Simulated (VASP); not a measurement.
The cell holds one AgI (wurtzite) (1 0 -1 0) slab, with vacuum along c, ions free to move until forces fall under 0.03 eV/Å, no reconstruction beyond this cell, dipole correction on. Ionisation potential and electron affinity count from the cell's own band edges, surface states included.

```xyz
12
Lattice="7.6539 0.0000 0.0000 0.0000 4.6838 0.0000 0.0000 0.0000 27.4753" Properties=species:S:1:pos:R:3 pbc="T T T"
Ag     0.3709     0.0000    17.6894
Ag     3.5873     2.3419    17.1755
Ag     7.6095     2.3419    14.4158
Ag     3.7826     0.0000    13.0594
Ag     7.4142     0.0000    10.2998
Ag     4.1979     2.3419     9.7859
I      2.9418     0.0000    18.6171
I      6.5891     2.3419    17.0990
I      2.8199     2.3419    14.4208
I      6.6469     0.0000    13.0544
I      2.7622     0.0000    10.3762
I      6.7688     2.3419     8.8582
```

Level of theory: PBE GGA, VASP's PBE PAW potentials (set 64) (plane waves; VASP 6.6.1). Run with 400 eV cut-off, 3×4×1 Γ-centred mesh, Gaussian smearing of 0.050 eV, potentials Ag I.

Slab and bulk use different k-meshes, so the surface energy is good to a few per cent at best. Unless said otherwise, spin-orbit coupling is left out, though it shifts the bands of the heavy elements here.

The surface energy is 0.07 J/m² and the ionisation potential is 5.53 eV. The electron affinity comes out as 3.87 eV and the band gap (on the k-mesh) is 1.66 eV.

The cell is a thin slab with vacuum, built from AgI (wurtzite): (100) face.
